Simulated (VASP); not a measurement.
A convergence study with VASP on SrTe (rock salt): a few settings are varied, all else stays as given below, so the limit is that of these other settings. The cell's lengths are 1 % over those of the tabulated start and one atom is moved, so it is off equilibrium.

```
CELL_PARAMETERS angstrom
      0.00000     3.36330     3.36330
      3.36330     0.00000     3.36330
      3.36330     3.36330     0.00000
ATOMIC_POSITIONS crystal
  Sr 0.00000 0.00000 0.00000
  Te 0.49099 0.50901 0.50901
```

All values below come from PBE GGA, VASP's PBE PAW potentials (set 64) (plane waves; VASP). The last row used: ADDGRID = .TRUE., 500 eV cut-off, 8×8×8 Γ-centred mesh, Gaussian smearing of 0.050 eV, potentials Sr_sv Te.

Unless said otherwise, spin-orbit coupling is left out, though it shifts the bands of the heavy elements here. Gaps are read on the run's mesh, which can miss a band edge.

```
setting                                         E (eV/atom)  pressure (GPa)  largest force (eV/Å)  gap on the mesh (eV)  plane waves
----------------------------------------------  -----------  --------------  --------------------  --------------------  -----------
ADDGRID = unset, ENCUT = 200, PREC = Low            -4.1365           -0.20                 0.141                 1.772          531
ADDGRID = unset, ENCUT = 200, PREC = Normal         -4.1363           -0.21                 0.143                 1.772          531
ADDGRID = .TRUE., ENCUT = 200, PREC = Normal        -4.1363           -0.21                 0.142                 1.772          531
ADDGRID = .TRUE., ENCUT = 200, PREC = Accurate      -4.1360           -0.22                 0.142                 1.772          531
ADDGRID = unset, ENCUT = 300, PREC = Low            -4.1323           -0.05                 0.141                 1.774          934
ADDGRID = unset, ENCUT = 300, PREC = Normal         -4.1322           -0.05                 0.143                 1.774          934
ADDGRID = .TRUE., ENCUT = 300, PREC = Normal        -4.1322           -0.05                 0.143                 1.774          934
ADDGRID = .TRUE., ENCUT = 300, PREC = Accurate      -4.1321           -0.05                 0.143                 1.774          934
ADDGRID = unset, ENCUT = 400, PREC = Low            -4.1315           -0.02                 0.141                 1.774         1411
ADDGRID = unset, ENCUT = 400, PREC = Normal         -4.1314           -0.02                 0.143                 1.774         1411
ADDGRID = .TRUE., ENCUT = 400, PREC = Normal        -4.1314           -0.02                 0.143                 1.774         1411
ADDGRID = .TRUE., ENCUT = 400, PREC = Accurate      -4.1314           -0.02                 0.143                 1.774         1411
ADDGRID = unset, ENCUT = 500, PREC = Low            -4.1323            0.00                 0.143                 1.774         1964
ADDGRID = unset, ENCUT = 500, PREC = Normal         -4.1322            0.00                 0.143                 1.774         1964
ADDGRID = .TRUE., ENCUT = 500, PREC = Normal        -4.1322            0.00                 0.143                 1.774         1964
ADDGRID = .TRUE., ENCUT = 500, PREC = Accurate      -4.1322            0.00                 0.143                 1.774         1964
```

Left out are rungs that failed or repeat a setting and relaxations that didn't move; long series are thinned to 24 rows.

The compound is SrTe in the rock salt structure. The cell was not relaxed at this level, it is distorted from the ideal structure.
